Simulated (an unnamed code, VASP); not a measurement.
# Sn2C: VASP beside the unnamed code, part 2 of 2

One calculation is typed for both programs; each brings its own data sets. How far apart do they land? The cell is generated by rule, not measured, and may not be a known phase. The cell is taken from a series of runs on this material, whose earlier steps may have relaxed, scaled, displaced or heated it; both programs get it as it stands.

VASP 6.6.1 and the unnamed code.

So far. Step 2 (VASP: single point, PBEsol, pair 1): The run ends at a pressure of -0.72 GPa, with forces up to 0.39 eV/Å. Step 3 (unnamed code: single point, PBEsol, pair 1): The run ends at a pressure of -0.73 GPa, with forces up to 0.39 eV/Å.

## Step 5: VASP: single point, PBEsol, pair 2

Level of this step: PBEsol; plane waves and PAW (C, Sn_d); invented cell (VASP).

A single point takes one fixed geometry, so differences don't come from the geometry; what else differs is listed under the comparison.

File INCAR:

```
SYSTEM = Sn2C
PREC = Accurate
ENCUT = 600
EDIFF = 1E-06
NELM = 120
ISMEAR = 1
SIGMA = 0.2
LREAL = .FALSE.
ALGO = Normal
GGA = PS
NBANDS = 79
LORBIT = 11
LWAVE = .FALSE.
LCHARG = .FALSE.
ISIF = 2
LASPH = .TRUE.
GGA_COMPAT = .FALSE.
KPAR = 2
```

File POSCAR:

```
Sn2C
1.0
    0.0000000000     -3.1280718686     -3.1280718686
    6.2561437372      3.1280718686     -3.1280718686
    3.1280718686     -6.2561437372      3.1280718686
C Sn
4 8
Direct
    0.7623808628      0.7997636708      0.4752382744
    0.4876191372      0.4502363292      0.0247617256
    0.2376191372      0.2002363292      0.5247617256
    0.0123808628      0.0497636708      0.9752382744
    0.1874682273      0.9368785039      0.6250635455
    0.9374958982      0.6873383174      0.1250082036
    0.6875317728      0.4381214961      0.6249364545
    0.4375041018      0.1876616826      0.1249917964
    0.0625317728      0.3131214961      0.8749364545
    0.8124958982      0.0623383174      0.3750082036
    0.5624682273      0.8118785039      0.8750635455
    0.3125041018      0.5626616826      0.3749917964
```

File KPOINTS:

```
Automatic mesh
0
Gamma
8 6 8
0 0 0
```

Potentials, in the order of the species: C and Sn_d (PBE family, release 64).

Launch:

```console
mpirun -np 2 vasp_std
```

Numbers of over 12 decimals in the logs are rounded to 6 here.

Log:

```text
[banner, memory and clock lines left out]
running    2 mpi-ranks, on    1 nodes
[...]
[... a notice as in an earlier step ...]

 LDA part: xc-table for (Slater+PW92), standard interpolation
 POSCAR, INCAR and KPOINTS ok, starting setup
[...]
entering main loop
       N       E                     dE             d eps       ncg     rms          rms(c)
DAV:   1     0.171139365095E+04    0.17114E+04   -0.62682E+04 19509   0.273E+03
DAV:   2     0.288647104952E+03   -0.14227E+04   -0.13815E+04 18012   0.798E+02
DAV:   3    -0.255758511019E+02   -0.31422E+03   -0.29947E+03 19008   0.264E+02
DAV:   4    -0.598475502101E+02   -0.34272E+02   -0.32370E+02 21913   0.819E+01
[...]
DAV:  13    -0.569574187595E+02   -0.67976E-05   -0.13968E-04 22152   0.114E-01    0.144E-02
DAV:  14    -0.569574154379E+02    0.33216E-05   -0.41664E-05 23691   0.798E-02    0.795E-03
DAV:  15    -0.569574145531E+02    0.88488E-06   -0.59729E-06 19944   0.238E-02
   1 F= -.56957415E+02 E0= -.56958724E+02  d E =0.392973E-02
```

Parts of OUTCAR (step 5):

```text
  Total       -0.1384679     -1.1868542     -1.1868542      2.6390078     -2.5770136     -2.6390072
  in kB       -0.9060239     -7.7658288     -7.7658288     17.2675651    -16.8619247    -17.2675610
  external PRESSURE =      -5.4792272 kB  Pullay stress =       0.0000000 kB

 POSITION                                       TOTAL-FORCE (eV/Angst)
 -----------------------------------------------------------------------------------
      6.49002     -2.85622     -3.39992        -0.199119      0.023756     -0.023756
      2.89420     -0.27185     -2.85622         0.199119     -0.023756      0.023756
      2.89420     -3.39992      0.27185         0.202572      0.054548     -0.054548
      3.36194     -5.98429      2.85622        -0.202572     -0.054548      0.054548
      7.81649     -1.56628     -1.56179        -0.439467     -0.470390      0.470390
      4.69112     -1.56458     -4.69156        -0.127167     -0.036381      0.036381
      4.69580     -4.68987     -1.56628        -0.049153      0.056346     -0.056346
      1.56502     -1.56349     -1.56458        -0.694897     -0.495033      0.495033
      4.69580     -4.68987      1.56179         0.439467      0.470390     -0.470390
      1.56305     -4.69265     -1.56349         0.694897      0.495033     -0.495033
      7.81649     -4.69435     -1.56179         0.049153     -0.056346      0.056346
      4.69309     -1.56349     -1.56458         0.127167      0.036381     -0.036381
 -----------------------------------------------------------------------------------
    total drift:                                0.000000      0.000000      0.000000

  FREE ENERGIE OF THE ION-ELECTRON SYSTEM (eV)
  ---------------------------------------------------
  free  energy   TOTEN  =       -56.9574145531 eV

  energy  without entropy=      -56.9613442817  energy(sigma->0) =      -56.95872446

[... 2 parts as in an earlier step ...]

[... 1 further part left out ...]
[key lines of the parts left out:]
E-fermi :   7.8436
```

The run ends at a pressure of -0.55 GPa, with forces up to 0.99 eV/Å.

## Step 6: unnamed code: single point, PBEsol, pair 2

The same cell, functional, mesh and smearing now go to the unnamed code, which takes its cutoff from its data sets.

The cell is taken from a series of runs on this material, whose earlier steps may have relaxed, scaled, displaced or heated it; both programs get it as it stands.

File input.yaml:

```yaml
crystal:
  lattice:
    - [0.0, -3.1280718686, -3.1280718686]
    - [6.2561437372, 3.1280718686, -3.1280718686]
    - [3.1280718686, -6.2561437372, 3.1280718686]
  atoms:
    - { symbol: C, position: [0.7623808628, 0.7997636708, 0.4752382744] }
    - { symbol: C, position: [0.4876191372, 0.4502363292, 0.0247617256] }
    - { symbol: C, position: [0.2376191372, 0.2002363292, 0.5247617256] }
    - { symbol: C, position: [0.0123808628, 0.0497636708, -0.0247617256] }
    - { symbol: Sn, position: [0.1874682273, 0.9368785039, 0.6250635455] }
    - { symbol: Sn, position: [0.9374958982, 0.6873383174, 0.1250082036] }
    - { symbol: Sn, position: [0.6875317727, 0.4381214961, 0.6249364545] }
    - { symbol: Sn, position: [0.4375041018, 0.1876616826, 0.1249917964] }
    - { symbol: Sn, position: [0.0625317727, 0.3131214961, 0.8749364545] }
    - { symbol: Sn, position: [0.8124958982, 0.0623383174, 0.3750082036] }
    - { symbol: Sn, position: [0.5624682273, 0.8118785039, 0.8750635455] }
    - { symbol: Sn, position: [0.3125041018, 0.5626616826, 0.3749917964] }
kpoints:
  mp_grid: { grid: [8, 6, 8] }
hamiltonian:
  xc: pbesol
scf:
  occupations: { method: methfessel_paxton, width: 0.2 }
output:
  forces: true
  stress: true
  eigenvalues: true
```

Launch:

```console
dft run input.yaml --threads 4 --pin off --max-ram 7168MiB --backend cpu --events-out ev --progress --plain --runs-dir out
```

Log:

```text
[...]
Crystal: 12 atoms, lattice volume = 244.861 Å³
Basis set: ecut = 420 eV, 4831 PW (Γ), exchange–correlation on 60×108×108 points (8 copies of the dense FFT grid, shifted against one another)
Bands: 77, of which v1, the nominal top of the filled ones, is band 64 counted from 1 (63 counted from 0)
Symmetry: 4 space group operations
[...]
k-points: 114 of 384
[...]
k-point 0: bands = [... 60 lower, 9.1337, 9.6340, 9.7273, 10.0613, 10.0920, 10.6890, 10.7624, 11.1990, ... 9 higher]
  k-point 1: bands = [... 60 lower, 9.3082, 9.7186, 9.8051, 10.1874, 10.1918, 10.5514, 10.7887, 11.0665, ... 9 higher]
  k-point 2: bands = [... 60 lower, 9.3754, 9.5080, 10.0341, 10.4115, 10.4517, 10.5678, 10.8570, 11.3938, ... 9 higher]
  k-point 113: bands = [... 60 lower, 9.2001, 9.3554, 10.1473, 10.2301, 10.8799, 11.3591, 11.8999, 12.5955, ... 9 higher]
[key lines of the parts left out:]
SCF converged after 8 iterations
Free energy (F): -48569.269348 eV
Fermi energy:    10.631571 eV
P = ⅓ Tr σ = -0.5571 GPa (-5.571 kbar)
```

It took 30 s on 4 threads of Arm Neoverse V2, shared host; peak memory 1.7 GiB.

The run ends at a pressure of -0.56 GPa, with forces up to 0.98 eV/Å.

## Step 7: Differences

Both answers:

```
      quantity  unnamed  VASP  difference
pressure (GPa)   -0.56  -0.55       -0.01
```

Forces on 8 of the 12 atoms, those with the largest forces and the largest differences (eV/Å; atoms numbered as in POSCAR):

```
atom        unnamed x, y, z           VASP x, y, z
  C1  -0.198, 0.028, -0.028  -0.199, 0.024, -0.024
  C2   0.198, -0.028, 0.028   0.199, -0.024, 0.024
  C3   0.201, 0.051, -0.051   0.203, 0.055, -0.055
  C4  -0.201, -0.051, 0.051  -0.203, -0.055, 0.055
 Sn5  -0.437, -0.468, 0.468  -0.439, -0.470, 0.470
 Sn8  -0.695, -0.490, 0.490  -0.695, -0.495, 0.495
 Sn9   0.437, 0.468, -0.468   0.439, 0.470, -0.470
Sn10   0.695, 0.490, -0.490   0.695, 0.495, -0.495
```

The forces differ by 3.1 meV/Å r.m.s., which is 1.0 % of the r.m.s. force of 0.309 eV/Å (both taken over all components).

## Step 8: VASP: single point, PBEsol, pair 3

With cell and atoms fixed, the geometry can't cause a difference; cores, projectors, grids and the points listed under the comparison can.

INCAR is that of step 5.

File POSCAR:

```
Sn2C
1.0
    0.0000000000     -3.1280718686     -3.1280718686
    6.2561437372      3.1280718686     -3.1280718686
    3.1280718686     -6.2561437372      3.1280718686
C Sn
4 8
Direct
    0.7665078170      0.8163515611      0.4669843660
    0.4834921830      0.4336484389      0.0330156342
    0.2334921830      0.1836484389      0.5330156342
    0.0165078170      0.0663515611      0.9669843660
    0.1874576364      0.9366713385      0.6250847274
    0.9374945310      0.6872844232      0.1250109382
    0.6875423636      0.4383286615      0.6249152728
    0.4375054690      0.1877155768      0.1249890620
    0.0625423636      0.3133286615      0.8749152728
    0.8124945310      0.0622844232      0.3750109382
    0.5624576364      0.8116713385      0.8750847274
    0.3125054690      0.5627155768      0.3749890620
```

KPOINTS is that of step 5.

Launch:

```console
mpirun -np 2 vasp_std
```

Log:

```text
[... set-up lines as in an earlier step ...]
 entering main loop
       N       E                     dE             d eps       ncg     rms          rms(c)
DAV:   1     0.172040406338E+04    0.17204E+04   -0.62840E+04 19526   0.273E+03
DAV:   2     0.291455185945E+03   -0.14289E+04   -0.13867E+04 18012   0.800E+02
DAV:   3    -0.256931192781E+02   -0.31715E+03   -0.30218E+03 19060   0.266E+02
DAV:   4    -0.604795087518E+02   -0.34786E+02   -0.32908E+02 21800   0.833E+01
[...]
DAV:  14    -0.565799793312E+02    0.48431E-05   -0.45329E-05 25785   0.584E-02    0.136E-02
DAV:  15    -0.565799781288E+02    0.12024E-05   -0.10595E-05 21912   0.367E-02    0.445E-03
DAV:  16    -0.565799782621E+02   -0.13334E-06   -0.26914E-06 12901   0.181E-02
   1 F= -.56579978E+02 E0= -.56578480E+02  d E =-.449540E-02
```

Hardware: 2 MPI ranks of AMD EPYC 7R43 (Zen 3), shared host.

From OUTCAR (step 8):

```text
  Total        2.2994142      0.7604498      0.7604498      5.5871979     -5.6711336     -5.5871969
  in kB       15.0455350      4.9757780      4.9757780     36.5581731    -37.1073814    -36.5581664
  external PRESSURE =       8.3323636 kB  Pullay stress =       0.0000000 kB

 POSITION                                       TOTAL-FORCE (eV/Angst)
 -----------------------------------------------------------------------------------
      6.56797     -2.76561     -3.49054        -0.950491     -0.549946      0.549946
      2.81624     -0.36247     -2.76561         0.950491      0.549946     -0.549946
      2.81624     -3.49054      0.36247         1.013798      0.704627     -0.704627
      3.43990     -5.89368      2.76561        -1.013798     -0.704627      0.704627
      7.81526     -1.56703     -1.56105        -1.118583     -1.188608      1.188608
      4.69079     -1.56476     -4.69138        -0.098452     -0.059234      0.059234
      4.69703     -4.68912     -1.56703        -0.182494      0.109030     -0.109030
      1.56535     -1.56331     -1.56476        -1.559388     -1.210292      1.210292
      4.69703     -4.68912      1.56105         1.118583      1.188608     -1.188608
      1.56272     -4.69283     -1.56331         1.559388      1.210292     -1.210292
      7.81526     -4.69510     -1.56105         0.182494     -0.109030      0.109030
      4.69342     -1.56331     -1.56476         0.098452      0.059234     -0.059234
 -----------------------------------------------------------------------------------
    total drift:                               -0.000000      0.000001      0.000000

  FREE ENERGIE OF THE ION-ELECTRON SYSTEM (eV)
  ---------------------------------------------------
  free  energy   TOTEN  =       -56.5799782621 eV

  energy  without entropy=      -56.5754828643  energy(sigma->0) =      -56.57847980

[... 2 parts as in an earlier step ...]

[... 1 further part left out ...]
[key lines of the parts left out:]
E-fermi :   7.7764
```

The run ends at a pressure of 0.83 GPa, with forces up to 2.3 eV/Å.

## Step 9: unnamed code: single point, PBEsol, pair 3

The same cell, functional, mesh and smearing now go to the unnamed code, which takes its cutoff from its data sets.

The cell is taken from a series of runs on this material, whose earlier steps may have relaxed, scaled, displaced or heated it; both programs get it as it stands.

File input.yaml:

```yaml
crystal:
  lattice:
    - [0.0, -3.1280718686, -3.1280718686]
    - [6.2561437372, 3.1280718686, -3.1280718686]
    - [3.1280718686, -6.2561437372, 3.1280718686]
  atoms:
    - { symbol: C, position: [0.7665078171, 0.8163515611, 0.4669843659] }
    - { symbol: C, position: [0.4834921829, 0.4336484389, 0.0330156341] }
    - { symbol: C, position: [0.2334921829, 0.1836484389, 0.5330156341] }
    - { symbol: C, position: [0.0165078171, 0.0663515611, -0.0330156341] }
    - { symbol: Sn, position: [0.1874576363, 0.9366713385, 0.6250847273] }
    - { symbol: Sn, position: [0.937494531, 0.6872844232, 0.1250109381] }
    - { symbol: Sn, position: [0.6875423637, 0.4383286615, 0.6249152727] }
    - { symbol: Sn, position: [0.437505469, 0.1877155768, 0.1249890619] }
    - { symbol: Sn, position: [0.0625423637, 0.3133286615, 0.8749152727] }
    - { symbol: Sn, position: [0.812494531, 0.0622844232, 0.3750109381] }
    - { symbol: Sn, position: [0.5624576363, 0.8116713385, 0.8750847273] }
    - { symbol: Sn, position: [0.312505469, 0.5627155768, 0.3749890619] }
kpoints:
  mp_grid: { grid: [8, 6, 8] }
hamiltonian:
  xc: pbesol
scf:
  occupations: { method: methfessel_paxton, width: 0.2 }
output:
  forces: true
  stress: true
  eigenvalues: true
```

Launch:

```console
dft run input.yaml --threads 4 --pin off --max-ram 7168MiB --backend cpu --events-out ev --progress --plain --runs-dir out
```

Log:

```text
[...]
Crystal: 12 atoms, lattice volume = 244.861 Å³
Basis set: ecut = 420 eV, 4831 PW (Γ), exchange–correlation on 60×108×108 points (8 copies of the dense FFT grid, shifted against one another)
Bands: 77, of which v1, the nominal top of the filled ones, is band 64 counted from 1 (63 counted from 0)
Symmetry: 4 space group operations
[...]
k-points: 114 of 384
[...]
k-point 0: bands = [... 60 lower, 9.1908, 9.3569, 9.8442, 9.9940, 10.2040, 10.5839, 10.6003, 11.1564, ... 9 higher]
  k-point 1: bands = [... 60 lower, 9.2609, 9.5148, 10.0257, 10.0688, 10.1198, 10.5358, 10.6200, 11.1191, ... 9 higher]
  k-point 2: bands = [... 60 lower, 9.3575, 9.4195, 10.1104, 10.3290, 10.3644, 10.6220, 10.7246, 11.2945, ... 9 higher]
  k-point 113: bands = [... 60 lower, 9.3015, 9.4488, 10.0862, 10.1721, 10.7004, 11.1460, 11.6942, 12.3032, ... 9 higher]
[key lines of the parts left out:]
SCF converged after 8 iterations
Free energy (F): -48568.892985 eV
Fermi energy:    10.562132 eV
P = ⅓ Tr σ = 0.8385 GPa (8.385 kbar)
```

It took 30 s on 4 threads of Arm Neoverse V2, shared host; peak memory 1.7 GiB.

The run ends at a pressure of 0.84 GPa, with forces up to 2.3 eV/Å.

## Step 10: Comparison

The two programs side by side:

```
      quantity  unnamed  VASP  difference
pressure (GPa)    0.84  0.83       +0.01
```

Forces on 8 of the 12 atoms, those with the largest forces and the largest differences (eV/Å; atoms numbered as in POSCAR):

```
atom        unnamed x, y, z           VASP x, y, z
  C1  -0.956, -0.552, 0.552  -0.950, -0.550, 0.550
  C2   0.956, 0.552, -0.552   0.950, 0.550, -0.550
  C3   1.018, 0.706, -0.706   1.014, 0.705, -0.705
  C4  -1.018, -0.706, 0.706  -1.014, -0.705, 0.705
 Sn5  -1.121, -1.191, 1.191  -1.119, -1.189, 1.189
 Sn8  -1.566, -1.212, 1.212  -1.559, -1.210, 1.210
 Sn9   1.121, 1.191, -1.191   1.119, 1.189, -1.189
Sn10   1.566, 1.212, -1.212   1.559, 1.210, -1.210
```

The forces differ by 3.0 meV/Å r.m.s., which is 0.3 % of the r.m.s. force of 0.851 eV/Å (both taken over all components).

## Step 11: What came out

| Quantity | Value |
| --- | --- |
| r.m.s. force difference (single point, PBEsol, pair 1) | 3.3 meV/Å |
| r.m.s. force difference (single point, PBEsol, pair 2) | 0.99 % of the r.m.s. force |
| r.m.s. force difference (single point, PBEsol, pair 3) | 0.35 % of the r.m.s. force |

The r.m.s. force difference is 0.99 % of the r.m.s. force (single point, PBEsol, pair 2), within the 3 % picked in this series as the mark of a large difference. Such differences can come from data sets, numerical settings and the points named under the comparisons, not from the functional's error against experiment.

[Lines on the potential files, build, host, timing and source positions are cut from VASP's logs without a mark.]

[Logs are printed without paths, hosts, clocks, repeated set-up lines and the standing remarks that a program may print on its own settings, such as how far it seeks lower states.]

[Hosts, paths, dates, database ids (printed as entryN), source tags and the programs' standing remarks are cut or masked in the printed files.]

[VASP runs that did not converge can be left out without a line of their own.]
